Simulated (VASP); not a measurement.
Level of theory: PBEsol GGA, VASP's PBE PAW potentials (set 64) (plane waves; VASP 6.6.1).

A VASP calculation is set up with these files.

File POSCAR:
```
K2S
1
    0.0000000000     3.0018629579     3.0018629579
    3.0018629579     0.0000000000     3.0018629579
    3.0018629579     3.0018629579    -0.0000000000
K S
2 1
Direct
  0.2500000000   0.2500000000   0.2500000000
  0.7500000000   0.7500000000   0.7500000000
  0.0000000000   1.0000000000   0.0000000000
```

KPOINTS:
```
Automatic mesh
0
Gamma
6 6 6
0 0 0
```

### INCAR
```
! general
SYSTEM =K2S
PREC   =Accurate
ENCUT  =500
LREAL  =.FALSE.
LASPH  =.TRUE.

! electronic loop
EDIFF  =1E-6
NELM   =100
ALGO   =Normal

! smearing
ISMEAR =0
SIGMA  =0.05

! functional
GGA    =PS

! ions
IBRION =2
NSW    =40
ISIF   =3
EDIFFG =-0.02
PSTRESS=450

! output
LWAVE  =.FALSE.
LCHARG =.FALSE.
```

POTCAR, in this order: K_sv S (PBE.64 set). Program: vasp_std.

Question: Estimate the energy per atom (σ→0) and band gap (on the k-mesh).

Answer: 
```yaml
energy per atom (σ→0): -2049 meV/atom
band gap (on the k-mesh): 2.68 eV
```

**OSZICAR**
```
...
DAV:   7    -0.614448212687E+01    0.91271E-01   -0.17287E+00   656   0.648E+00    0.754E+00
DAV:   8    -0.616928382209E+01   -0.24802E-01   -0.55002E-01   608   0.514E+00    0.273E+00
DAV:   9    -0.614420162949E+01    0.25082E-01   -0.12597E-01   616   0.227E+00    0.616E-01
DAV:  10    -0.614555368636E+01   -0.13521E-02   -0.80263E-03   688   0.628E-01    0.254E-01
DAV:  11    -0.614555373014E+01   -0.43785E-07   -0.34321E-04   720   0.141E-01    0.637E-02
DAV:  12    -0.614555008906E+01    0.36411E-05   -0.59677E-05   688   0.844E-02    0.707E-02
DAV:  13    -0.614555037323E+01   -0.28417E-06   -0.30119E-06   728   0.135E-02
   1 F= 0.90495829E+01 E0= 0.90495829E+01  d E =0.904958E+01
```

The compound is K2S in the antifluorite structure. It was relaxed first under an external pressure of 45 GPa, with the cubic symmetry kept. F and E0 in the last line of OSZICAR are therefore enthalpies, which include the pressure–volume term. The energy per atom leaves that term out. At such a pressure this structure is hypothetical, as real K2S goes over to denser phases.
